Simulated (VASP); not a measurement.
# BaGaNi (BaGaNi in the AlB2 type) (P-6m2) in VASP: notebook

Runs on BaGaNi (BaGaNi in the AlB2 type). Level: PBEsol. Tasks: single point.

Everything below comes from runs of VASP 6.6.1. Logs are shortened: lines on timing, memory, paths and dates and some standing lists are left out, and cuts for length are marked.

**1. The cell of the first run**

Symmetry: P-6m2, No. 187, hexagonal system. The conventional cell has a = 4.196 Å, b = 4.196 Å, c = 4.691 Å, α = 90.00°, β = 90.00°, γ = 120.00°. Within 4.4 Å of Ba (site symmetry -6m2) lie 6 Ga at 3.37 Å and 6 Ni at 3.37 Å and 6 Ba at 4.20 Å. Ga (site symmetry -6m2) has 3 Ni at 2.42 Å within 3.2 Å. Ni (site symmetry -6m2) has 3 Ga at 2.42 Å within 3.2 Å.

**2. Single point, PBEsol**

INCAR reads:

```
  PREC = Accurate
  ENCUT = 520
  EDIFF = 1E-6
  ISMEAR = 0
  SIGMA = 0.1
  LREAL = False
  LASPH = True
  NELM = 80
  ALGO = Fast
  ISIF = 2
  LWAVE = False
  LCHARG = False
  GGA = PS
  NBANDS = 24
```

KPOINTS reads:

```
Automatic mesh
0
Gamma
  6 6 4
```

POSCAR reads:

```
BaGaNi
1.0
    4.1963330682     -0.0000025834      0.0000000000
   -2.0981642968      3.6341323315      0.0000000000
    0.0000000000      0.0000000000      4.6905525898
Ba Ga Ni
1 1 1
Direct
    0.0000000000      0.0000000000      0.0000000000
    0.3333333333      0.6666666667      0.5000000000
    0.6666666667      0.3333333333      0.5000000000
```

Potentials or basis: VASP PAW PBE potentials, release 64 (Ba_sv, Ga_d, Ni).

On the command line:

```
cat potpaw_PBE.64/Ba_sv/POTCAR potpaw_PBE.64/Ga_d/POTCAR potpaw_PBE.64/Ni/POTCAR > POTCAR
mpirun -np 1 vasp_std > vasp.out
```

OUTCAR:

```text
PREC = Accurate
   ENCUT = 520
   EDIFF = 1E-6
   ISMEAR = 0
   LREAL = False
   LASPH = True
   NELM = 80
   ISIF = 2
   GGA = PS

 ion  position               nearest neighbor table
   1  0.000  0.000  0.000-   2 3.37   3 3.37   2 3.37   3 3.37   2 3.37   2 3.37   3 3.37   3 3.37
                             3 3.37   3 3.37   2 3.37   2 3.37
   2  0.333  0.667  0.500-   3 2.42   3 2.42   3 2.42   1 3.37   1 3.37   1 3.37   1 3.37   1 3.37
                             1 3.37
   3  0.667  0.333  0.500-   2 2.42   2 2.42   2 2.42   1 3.37   1 3.37   1 3.37   1 3.37   1 3.37
                             1 3.37

  LATTYP: Found a hexagonal cell.
 ALAT       =     4.1963330682
 C/A-ratio  =     1.1177741408

  Lattice vectors:

 A1 = (   4.1963330682,  -0.0000025834,   0.0000000000)
 A2 = (  -2.0981642968,   3.6341323315,   0.0000000000)
 A3 = (   0.0000000000,   0.0000000000,   4.6905525898)

Analysis of symmetry for initial positions (statically):
=====================================================================
 Subroutine PRICEL returns:
 Original cell was already a primitive cell.

 Routine SETGRP: Setting up the symmetry group for a
 hexagonal supercell.

 Subroutine GETGRP returns: Found 12 space group operations
 (whereof 12 operations were pure point group operations)
 out of a pool of 24 trial point group operations.

The static configuration has the point symmetry D_3h.

Analysis of symmetry for dynamics (positions and initial velocities):
=====================================================================
 Subroutine PRICEL returns:
 Original cell was already a primitive cell.

 Routine SETGRP: Setting up the symmetry group for a
 hexagonal supercell.

 Subroutine GETGRP returns: Found 12 space group operations
 (whereof 12 operations were pure point group operations)
 out of a pool of 24 trial point group operations.

The dynamic configuration has the point symmetry D_3h.

 Subroutine INISYM returns: Found 12 space group operations
 (whereof 12 operations are pure point group operations),
 and found     1 'primitive' translations

----------------------------------------------------------------------------------------

                                     Primitive cell

  volume of cell :      71.5310

  direct lattice vectors                    reciprocal lattice vectors
     4.196333068 -0.000002583  0.000000000     0.238303380  0.137584325  0.000000000
    -2.098164297  3.634132332  0.000000000     0.000000169  0.275168944  0.000000000
     0.000000000  0.000000000  4.690552590     0.000000000  0.000000000  0.213194497

  length of vectors
     4.196333068  4.196333068  4.690552590     0.275168944  0.275168944  0.213194497

  position of ions in fractional coordinates (direct lattice)
     0.000000000  0.000000000  0.000000000
     0.333333333  0.666666667  0.500000000
     0.666666667  0.333333333  0.500000000

  ion indices of the primitive-cell ions
   primitive index   ion index
                 1           1
                 2           2
                 3           3

----------------------------------------------------------------------------------------

 KPOINTS: Automatic mesh

Automatic generation of k-mesh.
 Grid dimensions read from file:
 generate k-points for:    6    6    4

 Generating k-lattice:

  Cartesian coordinates                     Fractional coordinates (reciprocal lattice)
     0.039717230  0.022930721  0.000000000     0.166666667  0.000000000  0.000000000
     0.000000028  0.045861491  0.000000000     0.000000000  0.166666667  0.000000000
     0.000000000  0.000000000  0.053298624     0.000000000  0.000000000  0.250000000

  Length of vectors
     0.045861491  0.045861491  0.053298624

  Shift w.r.t. Gamma in fractional coordinates (k-lattice)
     0.000000000  0.000000000  0.000000000

 Subroutine IBZKPT returns following result:
 ===========================================

 Found     21 irreducible k-points:

 Following reciprocal coordinates:
            Coordinates               Weight
  0.000000  0.000000  0.000000      1.000000
  0.166667  0.000000  0.000000      6.000000
  0.333333 -0.000000  0.000000      6.000000
  0.500000  0.000000  0.000000      3.000000
  0.166667  0.166667  0.000000      6.000000
  0.333333  0.166667  0.000000     12.000000
[... 13 lines left out ...]
  0.333333  0.166667  0.500000     12.000000
  0.333333  0.333333  0.500000      2.000000
   k-points           NKPTS =     21   k-points in BZ     NKDIM =     21   number of bands    NBANDS=     24
   number of dos      NEDOS =    301   number of ions     NIONS =      3
   total plane-waves  NPLWV =  36864
   dimension x,y,z NGX =    32 NGY =   32 NGZ =   36
   dimension x,y,z NGXF=    64 NGYF=   64 NGZF=   72
   ions per type =               1   1   1
   NGX,Y,Z   is equivalent  to a cutoff of  12.68, 12.68, 12.76 a.u.
   NGXF,Y,Z  is equivalent  to a cutoff of  25.35, 25.35, 25.52 a.u.
 SYSTEM =  unknown system
   PREC   = accura    normal or accurate (medium, high low for compatibility)
   ISTART =      0    job   : 0-new  1-cont  2-samecut
   ICHARG =      2    charge: 1-file 2-atom 10-const
   ISPIN  =      1    spin polarized calculation?
   LNONCOLLINEAR =      F non collinear calculations
   LSORBIT =      F    spin-orbit coupling
   LASPH  =      T    aspherical Exc in radial PAW
   ENCUT  =  520.0 eV  38.22 Ry    6.18 a.u.   7.80  7.80  8.72*2*pi/ulx,y,z
   NELM   =     80;   NELMIN=  2; NELMDL= -5     # of ELM steps
   EDIFF  = 0.1E-05   stopping-criterion for ELM
   LREAL  =      F    real-space projection
   EDIFFG = 0.1E-04   stopping-criterion for IOM
   NSW    =      0    number of steps for IOM
   IBRION =     -1    ionic relax: 0-MD 1-quasi-New 2-CG
   NFREE  =      0    steps in history (QN), initial steepest desc. (CG)
   ISIF   =      2    stress and relaxation
   ISYM   =      2    0-nonsym 1-usesym 2-fastsym
   POTIM  = 0.5000    time-step for ionic-motion
   TEBEG  =    0.0;   TEEND  =   0.0 temperature during run
   PSTRESS=    0.0 pullay stress
   NELECT =      33.0000    total number of electrons
   NUPDOWN=      -1.0000    fix difference up-down
   EMIN   =  10.00;   EMAX   =-10.00  energy-range for DOS
   EFERMI =   0.00;   METHOD = LEGACY
   ISMEAR =     0;   SIGMA  =   0.10  broadening in eV -4-tet -1-fermi 0-gaus
   EFERMI_NEDOS =   21; number of points for ismear=-14 and -15
   IALGO  =     68    algorithm
   IMIX   =      4    mixing-type and parameters
     AMIX     =   0.40;   BMIX     =  1.00
     AMIX_MAG =   1.60;   BMIX_MAG =  1.00
  volume/ion in A,a.u.               =      23.84       160.91
  Fermi-wavevector in a.u.,A,eV,Ry     =   1.264973  2.390453 21.771458  1.600157
  Thomas-Fermi vector in A             =   2.398250
   LORBIT       =      0    0 simple, 1 ext, 2 COOP (PROOUT), +10 PAW based schemes
   GGA     = PS    functional components
   LHFCALC =     F    Hartree Fock is set to
   AEXX    =    0.0000 exact exchange contribution
   IVDW    =     0    specifies the selected vdW correction
   LEPSILON=     F    determine dielectric tensor
   LRPA    =     F    only Hartree local field effects (RPA)
 non-spin polarized calculation
 RMM-DIIS sequential band-by-band and
 Gauss-broadening in eV      SIGMA  =   0.10
  energy-cutoff  :      520.00
  volume of cell :       71.53
 maximum number of plane-waves:      1943
 NGX is ok and might be reduce to    32
   NGX = 15   NGY = 15   NGZ = 17

 number of electron      32.9999988 magnetization

 Free energy of the ion-electron system (eV)
  ---------------------------------------------------
  ext. energy  EPLUGINS =         0.00000000
  ---------------------------------------------------
  free energy    TOTEN  =       -12.27584458 eV

  energy without entropy =      -12.26347183  energy(sigma->0) =      -12.26965821

 E-fermi :   4.2364     XC(G=0): -10.2187

 val. band max:        4.1870589937   @ k =   0.3333   0.1667   0.0000
 cond. band min:       4.2506694195   @ k =   0.3333   0.1667   0.5000
 fundamental gap:      0.0636104258
 Fermi energy:         4.2364369731

 k-point     1 :       0.0000    0.0000    0.0000
  band No.  band energies     occupation
      1     -23.3672      2.00000
      2     -10.2179      2.00000
      3     -10.1642      2.00000
      4     -10.1642      2.00000
      5     -10.1147      2.00000
      6     -10.1147      2.00000
[... 16 lines left out ...]
     23      10.3358      0.00000
     24      10.3445      0.00000

 k-point     2 :       0.1667    0.0000    0.0000
  band No.  band energies     occupation
      1     -23.3498      2.00000
      2     -10.2166      2.00000
      3     -10.1751      2.00000
      4     -10.1651      2.00000
      5     -10.1172      2.00000
      6     -10.1104      2.00000
[... 16 lines left out ...]
     23       9.6289      0.00000
     24       9.6467      0.00000

 k-point     3 :       0.3333   -0.0000    0.0000
  band No.  band energies     occupation
      1     -23.3148      2.00000
      2     -10.2166      2.00000
      3     -10.1958      2.00000
      4     -10.1670      2.00000
      5     -10.1205      2.00000
      6     -10.1016      2.00000
[... 16 lines left out ...]
     23       9.4458      0.00000
     24      10.0986      0.00000

 k-point     4 :       0.5000    0.0000    0.0000
  band No.  band energies     occupation
      1     -23.2971      2.00000
      2     -10.2185      2.00000
      3     -10.2056      2.00000
      4     -10.1680      2.00000
      5     -10.1210      2.00000
      6     -10.0971      2.00000
[... 16 lines left out ...]
     23      10.1988      0.00000
     24      10.4480      0.00000

 k-point     5 :       0.1667    0.1667    0.0000
  band No.  band energies     occupation
      1     -23.3236      2.00000
      2     -10.2160      2.00000
      3     -10.1905      2.00000
      4     -10.1669      2.00000
      5     -10.1185      2.00000
      6     -10.1052      2.00000
[... 370 lines left out ...]
 k-point    19 :       0.1667    0.1667    0.5000
  band No.  band energies     occupation
      1     -23.3135      2.00000
      2     -10.2035      2.00000
      3     -10.1917      2.00000
      4     -10.1759      2.00000
      5     -10.1226      2.00000
      6     -10.1013      2.00000
[... 16 lines left out ...]
     23      10.6887      0.00000
     24      12.2671      0.00000

 k-point    20 :       0.3333    0.1667    0.5000
  band No.  band energies     occupation
      1     -23.2882      2.00000
      2     -10.2054      2.00000
      3     -10.1986      2.00000
      4     -10.1728      2.00000
      5     -10.1317      2.00000
      6     -10.1001      2.00000
[... 16 lines left out ...]
     23      11.3503      0.00000
     24      11.3877      0.00000

 k-point    21 :       0.3333    0.3333    0.5000
  band No.  band energies     occupation
      1     -23.2797      2.00000
      2     -10.2158      2.00000
      3     -10.1968      2.00000
      4     -10.1674      2.00000
      5     -10.1311      2.00000
      6     -10.1044      2.00000
[... 16 lines left out ...]
     23      11.2872      0.00000
     24      11.4834      0.00000

------------------------ aborting loop because EDIFF is reached ----------------------------------------

  FORCE on cell =-STRESS in cart. coord.  units (eV):
  Direction    XX          YY          ZZ          XY          YZ          ZX
  --------------------------------------------------------------------------------------
  -------------------------------------------------------------------------------------
  Total        0.3662128      0.3662128      0.3554200      0.0000000     -0.0000000      0.0000000
  in kB        8.2025620      8.2025620      7.9608221      0.0000000     -0.0000000      0.0000000
  external PRESSURE =       8.1219821 kB  Pullay stress =       0.0000000 kB

 VOLUME and BASIS-vectors are now :
 -----------------------------------------------------------------------------
  energy-cutoff  :      520.00
  volume of cell :       71.53
      direct lattice vectors                 reciprocal lattice vectors
     4.196333068 -0.000002583  0.000000000     0.238303380  0.137584325  0.000000000
    -2.098164297  3.634132332  0.000000000     0.000000169  0.275168944  0.000000000
     0.000000000  0.000000000  4.690552590     0.000000000  0.000000000  0.213194497

 POSITION                                       TOTAL-FORCE (eV/Angst)
 -----------------------------------------------------------------------------------
      0.00000      0.00000      0.00000         0.000000      0.000000      0.000000
      0.00000      2.42275      2.34528        -0.000000      0.000000      0.000000
      2.09817      1.21138      2.34528         0.000000     -0.000000      0.000000
 -----------------------------------------------------------------------------------
    total drift:                                0.000002     -0.000001     -0.000000

  FREE ENERGIE OF THE ION-ELECTRON SYSTEM (eV)
  ---------------------------------------------------
  free  energy   TOTEN  =       -12.2758445789 eV

  energy  without entropy=      -12.2634718329  energy(sigma->0) =      -12.26965821
```

Run time: 58 s. Hardware: 1 thread of Intel Xeon 6975P-C (Granite Rapids), shared host; peak memory 0.21 GiB.

Results:

```
Free energy            : -12.2758 eV
Pressure               : 0.8 GPa
Band gap on the k mesh : zero (an odd number of electrons rules out a gap without spin polarisation)
```

Levels at points of the mesh, in eV from the Fermi level:
```
           k point  band 14  band 15  band 16  band 17  band 18  band 19
(0.00, 0.00, 0.00)    -1.34    -1.34     0.89     0.90     1.37     1.37
(0.50, 0.00, 0.00)    -1.49    -1.44    -1.28     0.24     1.07     1.24
(0.00, 0.00, 0.50)    -1.41    -1.41    -1.15     2.89     2.89     3.29
(0.50, 0.00, 0.50)    -1.35    -1.28    -1.14    -0.21    -0.17     1.42
```

Caveat: the PAW data sets were made with another functional, which shifts forces and pressure a little; spin-orbit coupling is left out, which moves the levels of the heavy elements.

**3. Single point, PBEsol**

This run uses another cell than the first one, of 24.06 Å³/atom.

INCAR reads:

```
SYSTEM = BaGaNi
PREC = Accurate
ENCUT = 520
EDIFF = 1E-6
ISMEAR = 0
SIGMA = 0.1
LREAL = .False.
LASPH = .True.
NELM = 60
ALGO = Fast
ISIF = 2
LWAVE = .False.
LCHARG = .False.
GGA = PS
NBANDS = 24
```

KPOINTS reads:

```
Automatic mesh
0
Gamma
  9 9 6
  0 0 0
```

POSCAR reads:

```
BaGaNi
1.0
    4.1759032035     -0.0000025708      0.0000000000
   -2.0879493753      3.6164395433      0.0000000000
    0.0000000000      0.0000000000      4.7799557144
Ba Ga Ni
1 1 1
Direct
    0.0000000000      0.0000000000      0.0000000000
    0.3333333333      0.6666666667      0.5000000000
    0.6666666667      0.3333333333      0.5000000000
```

Potentials or basis: VASP PAW PBE potentials, release 64 (Ba_sv, Ga_d, Ni).

On the command line:

```
cat potpaw_PBE.64/Ba_sv/POTCAR potpaw_PBE.64/Ga_d/POTCAR potpaw_PBE.64/Ni/POTCAR > POTCAR
mpirun -np 1 vasp_std > vasp.out
```

It took 2 min on 1 thread of Intel Xeon 6975P-C (Granite Rapids), shared host; peak memory 0.25 GiB.

Results (log left out):

- Free energy: -12.2616 eV
- Pressure: 0.6 GPa
- Band gap on the k mesh: zero (an odd number of electrons rules out a gap without spin polarisation)

Stress tensor (GPa, compression positive):
```
0.59 0.00 0.00
0.00 0.59 0.00
0.00 0.00 0.69
```

Levels at points of the mesh, in eV from the Fermi level:
```csv
k point,band 12,band 13,band 14,band 15,band 16,band 17,band 18,band 19,band 20,band 21
"(0.00, 0.00, 0.00)",-2.17,-1.92,-1.40,-1.40,0.71,0.79,1.41,1.41,3.99,4.75
"(0.00, 0.00, 0.50)",-2.25,-2.25,-1.46,-1.46,-1.22,2.83,2.83,3.20,3.30,3.30
```

Caveat: the PAW data sets were made with another functional, which shifts forces and pressure a little; spin-orbit coupling is left out, which moves the levels of the heavy elements. Spin polarisation is off, so any magnetic state and its effect on volume and gap are missing.
